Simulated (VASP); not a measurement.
# Harmonic vibrations of a molecule for 7 systems

PBE, harmonic vibrations, VASP 6.6.1. k mesh: 1 × 1 × 1; ENCUT (eV): 400.

| System | SMILES | Zero-point energy (eV) | Vibrational entropy at 298 K (meV/K) |
|---|---|---|---|
| InHF₂ | [F][InH][F] | 0.242 | 0.255 |
| C₂F₄ | FC(F)=C(F)F | 0.561 | 0.370 |
| C₂H₄F₂ | CC(F)F | 1.591 | 0.218 |
| C₂H₃F | C=CF | 1.160 | 0.069 |
| C₂H₃F₃ | CC(F)(F)F | 1.375 | 0.291 |
| C₂H₃F₃ | FCC(F)F | 1.402 | 0.344 |
| C₂H₅F | CCF | 1.793 | 0.151 |

## Input for InHF₂

INCAR.step1:
```
ALGO = Normal
EDIFF = 1E-8
EDIFFG = -0.002
ENCUT = 400
IBRION = 2
ISIF = 2
ISMEAR = 0
ISYM = 0
LASPH = T
LCHARG = F
LREAL = F
LWAVE = F
NELM = 100
NSW = 60
POTIM = 0.5
PREC = Accurate
SIGMA = 0.01
```

INCAR.step2:
```
ALGO = Normal
EDIFF = 1E-8
ENCUT = 400
IBRION = 5
ISMEAR = 0
ISYM = 0
LASPH = T
LCHARG = F
LREAL = F
LWAVE = F
NELM = 100
NFREE = 2
NSW = 1
POTIM = 0.015
PREC = Accurate
SIGMA = 0.01
```

KPOINTS:
```
k-points
0
Gamma
  1 1 1
```

POSCAR.step1:
```
InHF2
1.0
   13.0000000000      0.0000000000      0.0000000000
    0.0000000000     12.0000000000      0.0000000000
    0.0000000000      0.0000000000     11.0000000000
F In H
2 1 1
Direct
    0.3842653800      0.4254041700      0.5329545500
    0.6177346200      0.3974125000      0.5847272700
    0.5179653800      0.4906208300      0.5029454500
    0.5427038500      0.6060875000      0.4214545500
```

Commands (each step's output is kept before the next begins):
```
cat potpaw_PBE.64/F/POTCAR potpaw_PBE.64/In_d/POTCAR potpaw_PBE.64/H/POTCAR > POTCAR
cp INCAR.step1 INCAR
cp POSCAR.step1 POSCAR
mpirun -np 4 vasp_gam > vasp.out
cp CONTCAR POSCAR
cp INCAR.step2 INCAR
mpirun -np 4 vasp_gam > vasp.out
```

Timing: 7 timed runs behind this (inputs of 4 to 8 atoms) took 15 to 50 min of wall time each (median 29 min), on 4 to 8 MPI ranks of various AMD EPYC and Intel Xeon processors. The hosts were shared, so the times are rough.
